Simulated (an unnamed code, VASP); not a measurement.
## Cross-check of SnCl2 between VASP and the unnamed code

Wanted: the spread between two codes on one cell, functional and k mesh. Of the first pair: The structure shown is the end of the unnamed-code relaxation below.

Main program and level: unnamed code; plane waves, with VASP 6.6.1 beside it; LDA.

**1. Set-up**

The cell holds 3 atoms: 1 Sn and 2 Cl. Cell: a = 4.136 Å, b = 4.136 Å, c = 29.200 Å, α = 90.0°, β = 90.0°, γ = 120.0°. Vacuum lies along c.

Coordinates:

```cif
data_structure
_symmetry_space_group_name_H-M 'P 1'
_symmetry_Int_Tables_number 1
_cell_length_a 4.1359
_cell_length_b 4.1359
_cell_length_c 29.2000
_cell_angle_alpha 90.000
_cell_angle_beta 90.000
_cell_angle_gamma 120.000
_cell_volume 432.57
loop_
_atom_site_label
_atom_site_type_symbol
_atom_site_fract_x
_atom_site_fract_y
_atom_site_fract_z
_atom_site_occupancy
Sn1 Sn 0.00000 0.00000 0.34247 1
Cl2 Cl 0.33333 0.66667 0.39341 1
Cl3 Cl 0.66667 0.33333 0.29152 1
```

**2. The unnamed code: relaxation, LDA**

The unnamed code runs on its default PAW (the set named soft_2) files.

This run makes the geometry at which the two programs are then compared.

Contents of input.yaml:

```yaml
crystal:
  lattice:
    - [4.135916528, 0.0, 0.0]
    - [-2.067958264, 3.5818087812, 0.0]
    - [0.0, 0.0, 29.2]
  atoms:
    - { symbol: Sn, position: [0.0, 0.0, 0.3424657534] }
    - { symbol: Cl, position: [0.3333333333, 0.6666666667, 0.3934100814] }
    - { symbol: Cl, position: [0.6666666667, 0.3333333333, 0.2915214255] }
  periodic: [true, true, false]
kpoints:
  mp_grid: { grid: [9, 9, 1] }
hamiltonian:
  xc: lda
scf:
  occupations: { method: gaussian, width: 0.02 }
output:
  forces: true
  stress: true
  eigenvalues: true
relax:
  adjacent_minimum: "off"
  f_tol: 0.005
  max_steps: 80
  cell: { stress_2d_tol: 0.02 }
```

Launch:

```
$ dft run input.yaml --threads 8 --pin off --max-ram 14336MiB --backend cpu --events-out ev --progress --plain --runs-dir out
```

Numbers of over 12 decimals in the logs are rounded to 6 here.

Log:

```text
Engine: dft, x86_64-unknown-linux-gnu
Pseudopotentials: kind: paw
Pseudopotential: Sn, paw, valence charge 14, recommended cutoff 420 eV (normal), Sn.paw
Pseudopotential: Cl, paw, valence charge 7, recommended cutoff 420 eV (normal), Cl.paw
Functional definition: SPW92
  exchange = slater_x
  correlation = pw_c
Crystal: 3 atoms, lattice volume = 432.571 Å³
Basis set: ecut = 420 eV, 8305 PW (Γ)
Bands: 18, of which v1, the nominal top of the filled ones, is band 14 counted from 1 (13 counted from 0)
Symmetry: 12 space group operations
Space group: P-3m1 (ITA 164), of the structure as read, at distance tolerance 7.6e-5 Å
k-points: 12 of 81
Non-local potential: Sn, projectors of the file, l = 0: 2, l = 1: 2, l = 2: 2, l = 3: 2
Non-local potential: Cl, projectors of the file, l = 0: 2, l = 1: 2, l = 2: 2
PAW form: soft (Blöchl's): semilocal exchange-correlation on the pseudo side does not see the compensation charge
PAW frozen core: Sn, regenerated for the run's functional, and the local potential with it (the file was generated under x = pbe(κ = 0.804, μ = 0.219515), c = pbe(β = 0.066725))
PAW frozen core: Cl, regenerated for the run's functional, and the local potential with it (the file was generated under x = pbe(κ = 0.804, μ = 0.219515), c = pbe(β = 0.066725))
PAW one-centre angular grid: Sn, 590 points (default); XC on 64 Gauss nodes
PAW one-centre angular grid: Cl, 110 points (default); XC on 64 Gauss nodes
Initial density: superposition of atomic densities (neutral atoms: chi_scale 0, normalization atom), corrected by the library's trained network
Initial wavefunctions: pseudopotential atomic-orbital guess
Functional: x = slater, c = lda
SCF iter   1: F=—  HF=-7970.285398 eV  |F-HF|=—  |Δ(HF+E_count)|=         —  Δρ=2.80e-3  dr2=4.33e-2  ethr=1.77e-3  ⟨swp⟩=14.2  Hψ=1828  notcnv=0
preconditioner: auto → none  [insulator: Δε(μ)=2.009 eV  Ē_g=10.106 eV  σ=0.020 eV  W_gap=1.00  n_scr=16 (ndim 8)  ℏωp=7.6 eV  f_vac=0.779  D(μ)=0.00/eV (n_scr^D=0)  ε∞_Penn≈1.6]
SCF iter   2: F=—  HF=-7970.273212 eV  |F-HF|=—  |Δ(HF+E_count)|=   1.22e-2  Δρ=1.38e-3  dr2=7.54e-3  ethr=1.55e-4  ⟨swp⟩=3.5  Hψ=544  notcnv=0
SCF iter   3: F=—  HF=-7970.271139 eV  |F-HF|=—  |Δ(HF+E_count)|=   2.07e-3  Δρ=5.63e-4  dr2=9.91e-4  ethr=2.69e-5  ⟨swp⟩=3.9  Hψ=505  notcnv=0
SCF iter   4: F=—  HF=-7970.270961 eV  |F-HF|=—  |Δ(HF+E_count)|=   1.78e-4  Δρ=2.01e-4  dr2=1.31e-4  ethr=3.54e-6  ⟨swp⟩=2.8  Hψ=361  notcnv=0
SCF iter   5: F=—  HF=-7970.270949 eV  |F-HF|=—  |Δ(HF+E_count)|=   1.21e-5  Δρ=4.69e-5  dr2=4.73e-6  ethr=4.67e-7  ⟨swp⟩=2.9  Hψ=427  notcnv=0
SCF iter   6: F=—  HF=-7970.270931 eV  |F-HF|=—  |Δ(HF+E_count)|=   1.80e-5  Δρ=8.49e-6  dr2=2.43e-7  ethr=1.69e-8  ⟨swp⟩=2.4  Hψ=414  notcnv=0
SCF iter   7: F=-7970.270931 eV  HF=-7970.270931 eV  |F-HF|=2.57e-8  |Δ(HF+E_count)|=   1.16e-7  Δρ=3.20e-6  dr2=4.35e-8  ethr=3.57e-10  ⟨swp⟩=10.1  Hψ=1255  notcnv=0
SCF 1 converged in 7 iterations: F = -7970.270931 eV  dr2 = 4.35e-8
  greatest PAW one-centre occupation: 0.994 electrons in one spin orbital (limit 2), on the Sn atom at site 0 (counted from 0), in its partial waves of l = 2
relax step   1: F+E_penalty+E_count = -7970.27093080 eV  Δ(F+E_penalty+E_count) = +0.000e0 eV  max|allowed force component| = 1.444e-3 eV/Å  Δτ_max = 0.0000 Å  P = +0.003 N/m  Ω = 432.571 Å³  fix = [c, alpha, beta]  reactions: c +0.000 N/m  (7 SCF iters, dr2 threshold 1.00e-7 eV, accepted)
Initial density: handed on by an earlier stage of this run
Initial wavefunctions: pseudopotential atomic-orbital guess (no wavefunctions were taken with the density)
iter 1 solved again at ethr=2.93e-6 eV; its pass at ethr=3.10e-3 eV (dr2=8.21e-4 eV) is discarded
SCF iter   1: F=—  HF=-7970.270953 eV  |F-HF|=—  |Δ(HF+E_count)|=         —  Δρ=3.93e-6  dr2=4.75e-8  ethr=2.93e-6  ⟨swp⟩=4.1  Hψ=2535  notcnv=0
eigensolver tolerance schedule: the retry pair's looser diagonalisation over-reported the residual by 17266.27 of it (diagonalisation noise at an unbounded share of the residual, at the tolerance the schedule requests for it); recorded, not acted on — ethr = c·dr2/N_el stays at c = 1.0e-1
preconditioner: auto → none  [insulator: Δε(μ)=2.098 eV  Ē_g=10.194 eV  σ=0.020 eV  W_gap=1.00  n_scr=16 (ndim 8)  ℏωp=7.6 eV  f_vac=0.779  D(μ)=0.00/eV (n_scr^D=0)  ε∞_Penn≈1.6]
SCF iter   2: F=—  HF=-7970.270931 eV  |F-HF|=—  |Δ(HF+E_count)|=   2.19e-5  Δρ=1.56e-6  dr2=8.74e-9  ethr=1.70e-10  ⟨swp⟩=4.9  Hψ=777  notcnv=0
SCF iter   3: F=—  HF=-7970.270931 eV  |F-HF|=—  |Δ(HF+E_count)|=   7.38e-9  Δρ=7.73e-7  dr2=1.60e-9  ethr=3.12e-11  ⟨swp⟩=2.8  Hψ=396  notcnv=0
SCF iter   4: F=—  HF=-7970.270931 eV  |F-HF|=—  |Δ(HF+E_count)|=   4.65e-9  Δρ=2.99e-7  dr2=5.07e-10  ethr=5.72e-12  ⟨swp⟩=2.3  Hψ=380  notcnv=0
SCF iter   5: F=—  HF=-7970.270931 eV  |F-HF|=—  |Δ(HF+E_count)|=  4.75e-10  Δρ=7.81e-8  dr2=4.52e-11  ethr=1.81e-12  ⟨swp⟩=3.2  Hψ=375  notcnv=0
SCF iter   6: F=—  HF=-7970.270931 eV  |F-HF|=—  |Δ(HF+E_count)|=  3.55e-11  Δρ=3.17e-8  dr2=3.25e-12  ethr=1.00e-12  ⟨swp⟩=1.3  Hψ=232  notcnv=0
SCF iter   7: F=-7970.270931 eV  HF=-7970.270931 eV  |F-HF|=3.09e-11  |Δ(HF+E_count)|=  1.82e-12  Δρ=1.51e-8  dr2=2.60e-12  ethr=1.00e-12  ⟨swp⟩=9.1  Hψ=1299  notcnv=0
SCF 2 converged in 7 iterations: F = -7970.270931 eV  dr2 = 2.60e-12
relax step   2: F+E_penalty+E_count = -7970.27093082 eV  Δ(F+E_penalty+E_count) = -1.810e-8 eV  max|allowed force component| = 1.466e-3 eV/Å  Δτ_max = 0.0000 Å  P = +0.003 N/m  Ω = 432.571 Å³  fix = [c, alpha, beta]  reactions: c +0.000 N/m  stress off target by 3.26e-3 N/m on what of the cell is left free  SCF on the basis re-selected at this cell (its energy is not comparable with the rows above)  (7 SCF iters)
basis re-selected at this cell: Δ(F+E_penalty+E_count) = -1.810e-8 eV, ΔP = -0.000 N/m vs the last step (what re-selecting the basis moved, of the pressure what is left beyond the Pulay correction that the steps carried, after the strain that the cell walked since its last selection, with what the two solves' SCF thresholds leave and, on support functions, any second-order correction that the steps lacked; it is no m [...]
SCF converged after 7 iterations
Free energy (F): -7970.270931 eV
Harris-Foulkes:  -7970.270931 eV  (|F-HF|=3.09e-11)
Internal energy: -7970.270931 eV  (E = F + TS)
E sigma→0 (E₀):  -7970.270931 eV
Fermi energy:    -5.660670 eV
--- Per-component energies (eV) ---
  E_band       = -490.676903
  E_kinetic    = 506.877948
  E_local      = -30042.923359  (includes V_loc(G=0)·N_el)
  E_nonlocal   = 31.635134
  E_hartree    = 14848.224098
  E_xc         = -591.189857
  E_vxc        = -341.332892  (∫ρ·V_xc dr)
  E_paw        = -5239.112828  (= ΣΔE_a)
  E_vpaw       = -341.382237  (= ΣTr[D̂ρ^β])
  E_aug_tail   = 0.000201  (compensation charges beyond the density's cutoff)
  E_ewald      = 12515.411849
  E_core_change = 0.805882  (= ΣΔE_core)
  E_smearing   = -0.000000  (= −TS)
  E_closure    = -0.000000  (closes the sum)
  Σ components = -7970.270931   (vs F -7970.270931, Δ=0.00e0)
--- Forces (eV/Å), atoms counted from 1 ---
  atom   1  Sn     0.00000000     0.00000000     0.00000000
  atom   2  Cl    -0.00000000     0.00000000     0.00146576
  atom   3  Cl    -0.00000000    -0.00000000    -0.00146576
  max |Σ_I F_I| component: 5.55e-17 eV/Å
--- 2D stress c σ (N/m, compression-positive) ---
        0.003258      -0.000000       0.000000
       -0.000000       0.003258       0.000000
        0.000000       0.000000       0.000000
  P = ½ c Tr σ = 0.0033 N/m
--- Band table (eV; the first three rows and the last of 12) ---
  k-point 0: bands = [... 10 lower, -8.9256, -8.9256, -8.7807, -7.5431, -4.6118, -2.7183, -2.7183, -0.5115]
  k-point 1: bands = [... 10 lower, -9.0546, -8.8419, -8.7674, -7.2997, -4.2792, -2.9034, -2.5930, -0.3011]
  k-point 2: bands = [... 10 lower, -9.3355, -8.8096, -8.7577, -7.0267, -3.7962, -2.8137, -2.3127, -0.0205]
  k-point 11: bands = [... 10 lower, -10.0586, -8.8318, -8.8318, -6.7097, -2.3739, -2.3739, -2.0054, 0.9954]
--- Relaxed structure (1 steps of the walk, 1 accepted, 1 SCFs on fresh bases) ---
  F+E_penalty+E_count = -7970.27093082 eV   max|allowed force component| = 1.466e-3 eV/Å   (the final SCF, on the basis selected at the relaxed cell)
  cell:  # Å, volume = 432.5706 Å³
    - [4.135917, 0.0, 0.0]
    - [-2.067958, 3.581809, 0.0]
    - [0.0, 0.0, 29.2]
  atoms:
    - { symbol: Sn, position: [0.0, 0.0, 0.342466] }
    - { symbol: Cl, position: [0.333333, 0.666667, 0.393410] }
    - { symbol: Cl, position: [0.666667, 0.333333, 0.291521] }
```

It took 1.5 s on 8 threads of Intel Xeon 6975P-C (Granite Rapids), shared host; peak memory 0.9 GiB.

Reading the cycles: dr2 is the Hartree energy of the density residual (eV), the measure of convergence; HF is the Harris–Foulkes estimate of the energy, which meets the free energy F at convergence.

**3. VASP: single point, LDA, relaxed cell, pair 1**

The same cell, functional (in two slightly different forms), mesh and smearing now go to VASP, with its own data sets.

Lines of VASP's logs that name or quote its potential files are left out.

Contents of INCAR:

```
SYSTEM = SnCl2
PREC = Accurate
ENCUT = 400
EDIFF = 1E-06
NELM = 120
ISMEAR = 0
SIGMA = 0.02
LREAL = .FALSE.
ALGO = Normal
GGA = PW92
NBANDS = 20
LORBIT = 11
LWAVE = .FALSE.
LCHARG = .FALSE.
ISIF = 2
LDIPOL = .TRUE.
IDIPOL = 3
DIPOL = 0.5 0.5 0.342
LVHAR = .TRUE.
LASPH = .TRUE.
GGA_COMPAT = .FALSE.
EFERMI = MIDGAP
NELMDL = -8
KPAR = 2
```

Contents of POSCAR:

```
SnCl2
1.0
    4.1359165280      0.0000000000      0.0000000000
   -2.0679582640      3.5818087812      0.0000000000
    0.0000000000      0.0000000000     29.2000000000
Sn Cl
1 2
Direct
    0.0000000000      0.0000000000      0.3424657534
    0.3333333333      0.6666666667      0.3934100814
    0.6666666667      0.3333333333      0.2915214255
```

Contents of KPOINTS:

```
Automatic mesh
0
Gamma
9 9 1
0 0 0
```

PAW data sets: Sn_d and Cl (LDA family, release 64).

Launch:

```
$ mpirun -np 2 vasp_std
```

Log:

```text
[banner, memory and clock lines left out]
running    2 mpi-ranks, on    1 nodes
 distrk:  each k-point on    1 cores,    2 groups
 distr:  one band on    1 cores,    1 groups

 POSCAR found type information on POSCAR SnCl
 POSCAR found :  2 types and       3 ions
|                                                                             |
|               ----> ADVICE to this user running VASP <----                  |
|                                                                             |
|     You enforced a specific xc type in the INCAR file but a different       |
|     [... a line on the potential file left out ...]
|     I HOPE YOU KNOW WHAT YOU ARE DOING!                                     |
|                                                                             |

 LDA part: xc-table for (Slater(with rela. corr.)+PW92), standard interpolation
 POSCAR, INCAR and KPOINTS ok, starting setup
 FFT: planning ... GRIDC
 FFT: planning ... GRID_SOFT
 FFT: planning ... GRID
 WAVECAR not read
 entering main loop
       N       E                     dE             d eps       ncg     rms          rms(c)
DAV:   1     0.203505902167E+03    0.20351E+03   -0.98669E+03   576   0.847E+02
DAV:   2     0.210151057886E+02   -0.18249E+03   -0.17891E+03   660   0.216E+02
DAV:   3    -0.108660244329E+02   -0.31881E+02   -0.31693E+02   596   0.973E+01
DAV:   4    -0.120645985384E+02   -0.11986E+01   -0.11935E+01   576   0.248E+01
DAV:   5    -0.120936215035E+02   -0.29023E-01   -0.29019E-01   612   0.394E+00
DAV:   6    -0.120948017560E+02   -0.11803E-02   -0.11802E-02   632   0.804E-01
DAV:   7    -0.120948486697E+02   -0.46914E-04   -0.46914E-04   676   0.133E-01
DAV:   8    -0.120948495593E+02   -0.88953E-06   -0.88957E-06   644   0.161E-02    0.579E+00
DAV:   9    -0.116581372425E+02    0.43671E+00   -0.11947E+00   720   0.683E+00    0.354E+00
DAV:  10    -0.116354352461E+02    0.22702E-01   -0.22159E-01   552   0.233E+00    0.127E+00
DAV:  11    -0.116318305126E+02    0.36047E-02   -0.30680E-02   556   0.132E+00    0.188E-01
DAV:  12    -0.116317608533E+02    0.69659E-04   -0.20555E-03   604   0.308E-01    0.887E-02
DAV:  13    -0.116318997522E+02   -0.13890E-03   -0.24484E-04   600   0.769E-02    0.477E-02
DAV:  14    -0.116320903809E+02   -0.19063E-03   -0.85947E-05   624   0.552E-02    0.998E-03
DAV:  15    -0.116321637140E+02   -0.73333E-04   -0.13878E-05   636   0.228E-02    0.547E-03
DAV:  16    -0.116323628062E+02   -0.19909E-03   -0.59744E-05   532   0.252E-02    0.641E-03
DAV:  17    -0.116323683346E+02   -0.55284E-05   -0.14098E-06   560   0.522E-03    0.400E-03
DAV:  18    -0.116323807173E+02   -0.12383E-04   -0.53690E-07   448   0.308E-03    0.272E-03
DAV:  19    -0.116324100654E+02   -0.29348E-04   -0.46616E-06   468   0.791E-03    0.120E-03
DAV:  20    -0.116324140446E+02   -0.39793E-05   -0.32911E-07   520   0.278E-03    0.152E-03
DAV:  21    -0.116324158967E+02   -0.18520E-05   -0.14098E-07   424   0.169E-03    0.609E-04
DAV:  22    -0.116324165372E+02   -0.64053E-06   -0.55985E-08   408   0.104E-03
   1 F= -.11632417E+02 E0= -.11632417E+02  d E =0.000000E+00
```

OUTCAR, selected parts (step 3):

```text
ion  position               nearest neighbor table
   1  0.000  0.000  0.342-   3 2.81   3 2.81   3 2.81   2 2.81   2 2.81   2 2.81
   2  0.333  0.667  0.393-   1 2.81   1 2.81   1 2.81
   3  0.667  0.333  0.292-   1 2.81   1 2.81   1 2.81

  LATTYP: Found a hexagonal cell.
 ALAT       =     4.1359165280
 C/A-ratio  =     7.0601038010

 Subroutine GETGRP returns: Found 12 space group operations
 (whereof  6 operations were pure point group operations)

The static configuration has the point symmetry C_3v.
 The point group associated with its full space group is D_3d.

 Found     12 irreducible k-points:

   k-points           NKPTS =     12   k-points in BZ     NKDIM =     12   number of bands    NBANDS=     20

   dimension x,y,z NGX =    28 NGY =   28 NGZ =  192
   dimension x,y,z NGXF=    56 NGYF=   56 NGZF=  384

   ENCUT  =  400.0 eV  29.40 Ry    5.42 a.u.   6.74  6.74 47.62*2*pi/ulx,y,z

   NELECT =      28.0000    total number of electrons

 k-points in reciprocal lattice and weights: Automatic mesh
   0.00000000  0.00000000  0.00000000       0.012
   0.11111111  0.00000000  0.00000000       0.074
   0.22222222 -0.00000000  0.00000000       0.074
   0.33333333 -0.00000000  0.00000000       0.074
   0.44444444 -0.00000000  0.00000000       0.074
   0.11111111  0.11111111  0.00000000       0.074
   0.22222222  0.11111111  0.00000000       0.148
   0.33333333  0.11111111  0.00000000       0.148
   0.44444444  0.11111111  0.00000000       0.074
   0.22222222  0.22222222  0.00000000       0.074
   0.33333333  0.22222222  0.00000000       0.148
   0.33333333  0.33333333  0.00000000       0.025

 dipolmoment           0.000000      0.000000     -0.000005 electrons x Angstroem

 average (electrostatic) potential at core
       1-110.8305       2-103.5809       3-103.5809

 E-fermi :  -3.8859

 k-point     1 :       0.0000    0.0000    0.0000
  band No.  band energies     occupation
    ...
     10      -7.2889      2.00000
     11      -7.1657      2.00000
     12      -7.1657      2.00000
     13      -7.0219      2.00000
     14      -5.7650      2.00000
     15      -2.8421      0.00000
     16      -0.9399      0.00000
     17      -0.9399      0.00000
     18       1.2531      0.00000
     19       1.4028      0.00000
    ...

 k-point     2 :       0.1111    0.0000    0.0000
  band No.  band energies     occupation
    ...
     10      -7.4757      2.00000
     11      -7.2944      2.00000
     12      -7.0818      2.00000
     13      -7.0086      2.00000
     14      -5.5217      2.00000
     15      -2.5094      0.00000
     16      -1.1268      0.00000
     17      -0.8145      0.00000
     18       1.4637      0.00000
     19       1.5046      0.00000
    ...

 k-point     3 :       0.2222   -0.0000    0.0000
  band No.  band energies     occupation
    ...
     10      -7.7560      2.00000
     11      -7.5756      2.00000
     12      -7.0496      2.00000
     13      -6.9988      2.00000
     14      -5.2479      2.00000
     15      -2.0249      0.00000
     16      -1.0406      0.00000
     17      -0.5341      0.00000
     18       1.7502      0.00000
     19       1.9069      0.00000
    ...

  Total        0.0046823      0.0046823     -0.0073592     -0.0000000      0.0000000     -0.0000000
  in kB        0.0173424      0.0173424     -0.0272573     -0.0000000      0.0000000     -0.0000000
  external PRESSURE =       0.0024758 kB  Pullay stress =       0.0000000 kB

  energy-cutoff  :      400.00
  volume of cell :      432.57
      direct lattice vectors                 reciprocal lattice vectors
     4.135916528  0.000000000  0.000000000     0.241784377  0.139594275  0.000000000
    -2.067958264  3.581808781  0.000000000     0.000000000  0.279188550  0.000000000
     0.000000000  0.000000000 29.200000000     0.000000000  0.000000000  0.034246575

 POSITION                                       TOTAL-FORCE (eV/Angst)
 -----------------------------------------------------------------------------------
      0.00000      0.00000     10.00000         0.000000      0.000000     -0.000000
     -0.00000      2.38787     11.48757         0.000000      0.000000      0.011875
      2.06796      1.19394      8.51243         0.000000      0.000000     -0.011875
 -----------------------------------------------------------------------------------
    total drift:                                0.000000      0.000000     -0.000050

  FREE ENERGIE OF THE ION-ELECTRON SYSTEM (eV)
  ---------------------------------------------------
  free  energy   TOTEN  =       -11.6324165372 eV

  energy  without entropy=      -11.6324165372  energy(sigma->0) =      -11.63241654

 vacuum level on the upper side and lower side of the slab         1.759         1.759

 total charge
# of ion       s       p       d       tot
------------------------------------------
    1        1.493   0.516  10.002  12.010
    2        1.604   3.469   0.000   5.073
    3        1.604   3.469   0.000   5.073
--------------------------------------------------
tot          4.700   7.454  10.002  22.156

[... 3 further parts left out ...]
```

The run ends at a pressure of 0.00 GPa, with forces up to 0.012 eV/Å.

**4. Differences**

Known differences besides the potentials themselves: the unnamed code cuts the interaction across the vacuum, VASP repeats the sheet with a dipole correction (LDIPOL); the cutoff is 420 eV in the unnamed code and 400 eV in VASP; VASP's log shows a relativistic correction to its local exchange, the unnamed code's none. Total energies have different zeros and are not compared.

Both answers:

| quantity | unnamed code | VASP | difference |
| --- | --- | --- | --- |
| gap on the k mesh (eV) | 2.098 | 2.088 | +0.010 |

The largest component of a force difference here is 10 meV/Å. A gap on the mesh is an upper bound, since the band edges may lie between its points. Where the cell holds vacuum, a pressure given here is an average over it and none of the material.

[end of part 1 of 2]

[Lines on the potential files, build, host, timing and source positions are cut from VASP's logs without a mark.]

[Logs are printed without paths, hosts, clocks, repeated set-up lines and the standing remarks that a program may print on its own settings, such as how far it seeks lower states.]

[Hosts, paths, dates, database ids (printed as entryN), source tags and the programs' standing remarks are cut or masked in the printed files.]

[VASP runs that did not converge can be left out without a line of their own.]
